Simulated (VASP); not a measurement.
GaAs (zinc blende): the LDA highest Γ mode (no LO-TO splitting) against the volume, with the cell scaled uniformly; LDA's own equilibrium is at 22.018 Å³/atom. VASP (PAW), 400 eV cut-off, 13×13×13 Γ-centred mesh, Gaussian smearing of 0.010 eV, potentials Ga_d As.  Fit ln ω as a straight line in ln V.

```json
[
 {"V (Å³/atom)": "19.376", "ln(ω/cm⁻¹)": "5.7510"},
 {"V (Å³/atom)": "20.037", "ln(ω/cm⁻¹)": "5.7131"},
 {"V (Å³/atom)": "20.697", "ln(ω/cm⁻¹)": "5.6736"},
 {"V (Å³/atom)": "21.358", "ln(ω/cm⁻¹)": "5.6354"},
 {"V (Å³/atom)": "22.018", "ln(ω/cm⁻¹)": "5.5981"},
 {"V (Å³/atom)": "22.679", "ln(ω/cm⁻¹)": "5.5610"}
]
```

Problem. Fit the rows as the text says and predict the value at 23.34.

Solution. The slope is -1.21, a mode Grüneisen parameter of 1.21. The line misses the rows by up to 0.0016 and gives 5.5274 at 23.34. The run gave 5.5271, -0.0003 from the line.

Left out are failed runs and those whose mesh is unfit for this quantity.

The compound is GaAs in the zinc blende structure.
